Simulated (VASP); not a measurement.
A cell of MoSi2 (MoSi2 type) near equilibrium:

```
CELL_PARAMETERS angstrom
     -1.60817     1.60817     3.93391
      1.60817    -1.60817     3.93391
      1.60817     1.60817    -3.93391
ATOMIC_POSITIONS crystal
  Si 0.66490 0.66490 0.00000
  Si 0.33510 0.33510 0.00000
  Mo 0.00000 0.00000 0.00000
```

Calculation: PBE GGA, VASP's PBE PAW potentials (set 64) (plane waves; VASP).

| run | ΔE (meV/atom) | σxx | σyy | σzz | largest shear component, with its sign (GPa) | largest force (eV/Å) |
|---|---|---|---|---|---|---|
| as it is | 0.0 | 0.29 | 0.29 | 0.55 | 0.00 | 0.013 |
| after one change | 23.4 | -13.73 | -3.68 | -2.70 | 0.00 | 0.067 |
Stress is in GPa, positive when the cell is compressed.

Task: Which change was made?
A. uniaxial strain of +4.0 % along x
B. atom 3 (Mo) moved by -0.050 Å along z
C. uniaxial strain of +1.0 % along x
D. isotropic strain of -1.5 % with the ions relaxed

Result: A, uniaxial strain of +4.0 % along x

The compound is MoSi2 in the MoSi2 type structure.
